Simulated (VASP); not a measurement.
Data:

```
MnTlCl3
1.0
    5.06927     0.00000     0.00000
    0.00000     5.06927     0.00000
    0.00000     0.00000     5.06927
Mn Tl Cl
1 1 3
Direct
  0.50016   0.50794   0.50706
  0.99412   0.99166   0.99940
  0.00832   0.51239   0.50600
  0.52089   0.98506   0.49984
  0.47650   0.50294   0.98770
```

Method: LDA (Ceperley-Alder, Perdew-Zunger), VASP's LDA PAW potentials (set 64) (plane waves; VASP). Numerical set-up: 300 eV cut-off, 3×3×3 Γ-centred mesh, Fermi-Dirac smearing of 0.020 eV, potentials Mn_pv Tl_d Cl.

At this cut-off the stress carries a Pulay error, which pulls relaxed volumes low. Energy and stress use the plane-wave basis of the starting cell. The run has a spin-polarised start. Other spin orders were not tried in this run.

The ions, cell shape and volume are relaxed. What does this cell relax into?

```
MnTlCl3
1.0
    4.85045    -0.00296    -0.00397
   -0.00297     4.84987     0.00620
   -0.00382     0.00617     4.84968
Mn Tl Cl
1 1 3
Direct
  0.49938   0.49973   0.49986
  0.99659   0.99236   0.99948
  0.00043   0.50335   0.50019
  0.50081   0.00116   0.50043
  0.50278   0.50340   0.00004
```
This is close to the ideal cubic perovskite. A symmetry search at a tolerance of 0.03 Å gives Cm (8), but the small departures from cubic may be left over from the displaced start, so they don't show that the cubic cell is unstable. The cell ends with 5.00 μB, on the sites 4.36 0.00 0.08 0.08 0.08 μB.

How do energy and volume change from the first to the last step?

The energy (σ→0) changes by -64.3 meV/atom and the volume by -12.4 %, in 14 ionic steps.

The structure comes from a computed database's MnTlCl3 entry; how it stands against other phases isn't given here. In the starting cell atoms are displaced from their ideal sites. This run relaxes it. The k-mesh is coarse (spacing up to 0.43 per Å, 2π included), so the numbers may not be converged in it. The run is one of a series of settings (EDIFFG = -0.01, IBRION = 2, ISIF = 3, NSW = 50 against the base run), some of them coarse on purpose.
